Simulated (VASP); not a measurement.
Method: PBE GGA, VASP's PBE PAW potentials (set 64) (plane waves; VASP).

VASP input:

INCAR:
```
! general
SYSTEM =EuO
PREC   =Accurate
ENCUT  =400
LREAL  =.FALSE.
LASPH  =.TRUE.

! electronic loop
EDIFF  =1E-6
NELM   =100
ALGO   =Normal
LMAXMIX=6

! smearing
ISMEAR =-1
SIGMA  =0.02

! functional
GGA    =PE

! spin
ISPIN  =2
MAGMOM =7.0 0.0

! ions
IBRION =2
NSW    =50
ISIF   =3
EDIFFG =-0.01

! output
LWAVE  =.FALSE.
LCHARG =.FALSE.
LORBIT =11
```

**KPOINTS**
```
Regular mesh
0
Gamma
 8 8 8
```

### POSCAR
```
EuO
1.0
  0.0000000000   2.5700000000   2.5700000000
  2.5700000000   0.0000000000   2.5700000000
  2.5700000000   2.5700000000   0.0000000000
Eu O
1 1
Cartesian
  0.0000000000   0.0000000000   0.0000000000
  2.5700000000   2.5700000000   2.5700000000
```

POTCAR, in this order: Eu O (PBE.64 set). Program: vasp_std.

The resulting files:

### OSZICAR
```
       N       E                     dE             d eps       ncg     rms          rms(c)
DAV:   1     0.128219289231E+03    0.12822E+03   -0.81303E+03  2812   0.420E+03
DAV:   2    -0.306937185375E+01   -0.13129E+03   -0.11741E+03  2815   0.331E+02
DAV:   3    -0.190792088459E+02   -0.16010E+02   -0.15628E+02  3057   0.118E+02
DAV:   4    -0.208943234683E+02   -0.18151E+01   -0.17899E+01  4291   0.284E+01
DAV:   5    -0.209573754887E+02   -0.63052E-01   -0.62895E-01  3829   0.600E+00    0.292E+01
DAV:   6    -0.231056903341E+02   -0.21483E+01   -0.15066E+01  3267   0.610E+01    0.328E+01
DAV:   7    -0.219484713059E+02    0.11572E+01   -0.39120E+00  3500   0.496E+01    0.190E+01
DAV:   8    -0.220217810416E+02   -0.73310E-01   -0.48026E-01  3766   0.735E+00    0.991E+00
DAV:   9    -0.220146557263E+02    0.71253E-02   -0.13559E-01  3317   0.634E+00    0.641E+00
DAV:  10    -0.220154169895E+02   -0.76126E-03   -0.11750E-01  2849   0.596E+00    0.249E+00
DAV:  11    -0.220126286656E+02    0.27883E-02   -0.18438E-02  3684   0.241E+00    0.606E-01
DAV:  12    -0.220126688041E+02   -0.40139E-04   -0.17754E-03  3808   0.335E-01    0.469E-01
DAV:  13    -0.220127098807E+02   -0.41077E-04   -0.13729E-04  4034   0.963E-02    0.419E-01
DAV:  14    -0.220127109997E+02   -0.11189E-05   -0.21120E-05  3712   0.645E-02    0.350E-01
DAV:  15    -0.220127427837E+02   -0.31784E-04   -0.30357E-05  3031   0.816E-02    0.138E-01
DAV:  16    -0.220127412988E+02    0.14850E-05   -0.21729E-05  3655   0.727E-02    0.567E-02
DAV:  17    -0.220127411091E+02    0.18967E-06   -0.28948E-06  2847   0.118E-02
   1 F= -.22012741E+02 E0= -.22012047E+02  d E =-.220127E+02  mag=     6.9841
       N       E                     dE             d eps       ncg     rms          rms(c)
DAV:   1    -0.411750250476E+02   -0.19162E+02   -0.98626E+01  3542   0.133E+02    0.171E+02
DAV:   2    -0.185100312043E+03   -0.14393E+03   -0.14137E+03  2428   0.710E+02    0.252E+03
DAV:   3    -0.214075399719E+03   -0.28975E+02   -0.38162E+01  3491   0.513E+01    0.280E+03
DAV:   4    -0.972774818631E+02    0.11680E+03   -0.59024E+01  3930   0.421E+01    0.119E+03
DAV:   5    -0.161123289454E+02    0.81165E+02   -0.55002E+02  3487   0.149E+02    0.285E+02
DAV:   6    -0.173907042096E+02   -0.12784E+01   -0.18974E+01  3968   0.344E+01    0.918E+01
DAV:   7    -0.205947603225E+02   -0.32041E+01   -0.10293E+01  3610   0.404E+01    0.771E+01
DAV:   8    -0.220880520475E+02   -0.14933E+01   -0.10351E+00  3910   0.175E+01    0.683E+01
DAV:   9    -0.221562291846E+02   -0.68177E-01   -0.13919E-01  3968   0.584E+00    0.718E+01
DAV:  10    -0.220984239232E+02    0.57805E-01   -0.16324E-01  3802   0.662E+00    0.789E+01
DAV:  11    -0.220876030563E+02    0.10821E-01   -0.33842E-02  3864   0.212E+00    0.807E+01
DAV:  12    -0.220842746299E+02    0.33284E-02   -0.45134E-03  4225   0.557E-01    0.813E+01
DAV:  13    -0.220843192662E+02   -0.44636E-04   -0.24497E-04  3790   0.107E-01    0.814E+01
DAV:  14    -0.220833899473E+02    0.92932E-03   -0.63595E-04  3384   0.331E-01    0.812E+01
DAV:  15    -0.219871417644E+02    0.96248E-01   -0.51045E-02  3085   0.436E+00    0.755E+01
DAV:  16    -0.220917130337E+02   -0.10457E+00   -0.90780E-01  3237   0.114E+01    0.531E+01
DAV:  17    -0.220578664666E+02    0.33847E-01   -0.16432E-01  3245   0.499E+00    0.494E+01
DAV:  18    -0.220808842574E+02   -0.23018E-01   -0.67199E-02  3321   0.402E+00    0.421E+01
DAV:  19    -0.220431487010E+02    0.37736E-01   -0.16951E-01  3052   0.503E+00    0.365E+01
DAV:  20    -0.220472634860E+02   -0.41148E-02   -0.18419E-02  3560   0.180E+00    0.300E+01
DAV:  21    -0.220475449270E+02   -0.28144E-03   -0.11252E-03  3559   0.215E-01    0.292E+01
DAV:  22    -0.220473932088E+02    0.15172E-03   -0.12315E-04  3991   0.189E-01    0.287E+01
DAV:  23    -0.220495106044E+02   -0.21174E-02   -0.25541E-02  3009   0.269E+00    0.212E+01
DAV:  24    -0.220459995446E+02    0.35111E-02   -0.24633E-02  3213   0.225E+00    0.134E+01
DAV:  25    -0.220466963151E+02   -0.69677E-03   -0.10404E-02  3301   0.150E+00    0.794E+00
DAV:  26    -0.220449428586E+02    0.17535E-02   -0.11718E-03  4059   0.328E-01    0.365E+00
DAV:  27    -0.220449377817E+02    0.50770E-05   -0.18406E-03  3187   0.485E-01    0.437E+00
DAV:  28    -0.220451985813E+02   -0.26080E-03   -0.10582E-03  3155   0.429E-01    0.267E+00
DAV:  29    -0.220452888691E+02   -0.90288E-04   -0.16081E-03  3094   0.608E-01    0.151E+00
DAV:  30    -0.220452958774E+02   -0.70083E-05   -0.10175E-03  3204   0.478E-01    0.852E-01
DAV:  31    -0.220452946338E+02    0.12436E-05   -0.79382E-05  3801   0.845E-02    0.464E-01
DAV:  32    -0.220452956327E+02   -0.99896E-06   -0.42770E-05  3361   0.100E-01    0.597E-01
DAV:  33    -0.220452928729E+02    0.27598E-05   -0.46119E-06  3268   0.344E-02    0.509E-01
DAV:  34    -0.220452938125E+02   -0.93964E-06   -0.36449E-06  2409   0.277E-02
   2 F= -.22045294E+02 E0= -.22044273E+02  d E =-.325527E-01  mag=    -6.8748
       N       E                     dE             d eps       ncg     rms          rms(c)
DAV:   1    -0.235491243290E+02   -0.15038E+01   -0.13382E+01  3064   0.542E+01    0.402E+01
DAV:   2    -0.219182171244E+02    0.16309E+01   -0.11270E+01  2923   0.846E+01    0.417E+01
DAV:   3    -0.221053655444E+02   -0.18715E+00   -0.20689E+00  2729   0.265E+01    0.830E+00
DAV:   4    -0.220793444360E+02    0.26021E-01   -0.48748E-01  3916   0.113E+01    0.103E+01
DAV:   5    -0.220868283320E+02   -0.74839E-02   -0.17335E-01  2939   0.804E+00    0.792E+00
DAV:   6    -0.220793577334E+02    0.74706E-02   -0.10290E-02  4081   0.784E-01    0.441E+00
DAV:   7    -0.220739152594E+02    0.54425E-02   -0.17548E-02  3728   0.145E+00    0.927E-01
DAV:   8    -0.220731674258E+02    0.74783E-03   -0.27858E-03  3819   0.462E-01    0.903E-01
DAV:   9    -0.220731599382E+02    0.74876E-05   -0.30699E-04  3797   0.212E-01    0.401E-01
DAV:  10    -0.220731841243E+02   -0.24186E-04   -0.67814E-05  3591   0.107E-01    0.115E-01
DAV:  11    -0.220731823549E+02    0.17694E-05   -0.32306E-05  3715   0.875E-02    0.736E-02
DAV:  12    -0.220731869083E+02   -0.45534E-05   -0.19690E-05  3922   0.648E-02    0.511E-02
DAV:  13    -0.220731845267E+02    0.23816E-05   -0.63454E-06  2418   0.506E-02    0.258E-02
DAV:  14    -0.220731847817E+02   -0.25499E-06   -0.51359E-07  1466   0.870E-03
   3 F= -.22073185E+02 E0= -.22072213E+02  d E =-.604437E-01  mag=    -6.9515
```

File OUTCAR:
```
------------------------ aborting loop because EDIFF is reached ----------------------------------------
  FORCE on cell =-STRESS in cart. coord.  units (eV):
  Direction    XX          YY          ZZ          XY          YZ          ZX
  --------------------------------------------------------------------------------------
  Total        0.0114376      0.0114376      0.0114376     -0.0000000      0.0000000      0.0000000
  in kB        0.5803132      0.5803132      0.5803132     -0.0000000      0.0000000      0.0000000
  external PRESSURE =       0.5803132 kB  Pullay stress =       0.0000000 kB
  volume of cell :       31.58
      direct lattice vectors                 reciprocal lattice vectors
    -0.000000000  2.508710311  2.508710311    -0.199305595  0.199305595  0.199305595
     2.508710311 -0.000000000  2.508710311     0.199305595 -0.199305595  0.199305595
     2.508710311  2.508710311 -0.000000000     0.199305595  0.199305595 -0.199305595
  FREE ENERGIE OF THE ION-ELECTRON SYSTEM (eV)
  ---------------------------------------------------
  free  energy   TOTEN  =       -22.0731847817 eV

  energy  without entropy=      -22.0712405336  energy(sigma->0) =      -22.07221266

 total charge

# of ion       s       p       d       f       tot
--------------------------------------------------
    1        2.034   5.767   0.450   6.596  14.847
    2        1.575   3.428   0.000   0.000   5.003
--------------------------------------------------
tot          3.609   9.195   0.450   6.596  19.850

 magnetization (x)

# of ion       s       p       d       f       tot
--------------------------------------------------
    1        0.012   0.104  -0.158  -6.533  -6.576
    2        0.005   0.093   0.000   0.000   0.097
--------------------------------------------------
tot          0.016   0.196  -0.158  -6.533  -6.478

 reached required accuracy - stopping structural energy minimisation
```
(Selected blocks of OUTCAR.)

File CONTCAR:
```
EuO
   1.00000000000000
    -0.0000000000000000    2.5087103110064786    2.5087103110064786
     2.5087103110064786   -0.0000000000000000    2.5087103110064786
     2.5087103110064786    2.5087103110064786   -0.0000000000000000
  Eu              O
     1     1
Direct
     0.0000000000000000    0.0000000000000000    0.0000000000000000
     0.5000000000000000    0.5000000000000000    0.5000000000000000
```

At this cut-off the stress carries a Pulay error, which pulls relaxed volumes low. Energy and stress use the plane-wave basis of the starting cell. The moments were started parallel, and other spin orders were not tried in this run.

The structure is a typed EuO crystal (Fm-3m). This run relaxes it. Symmetry was kept, so distortions that lower it aren't found. The run is one of a series of settings (EDIFFG = -0.01, IBRION = 2, ISIF = 3, NSW = 50 against the base run), some of them coarse on purpose.
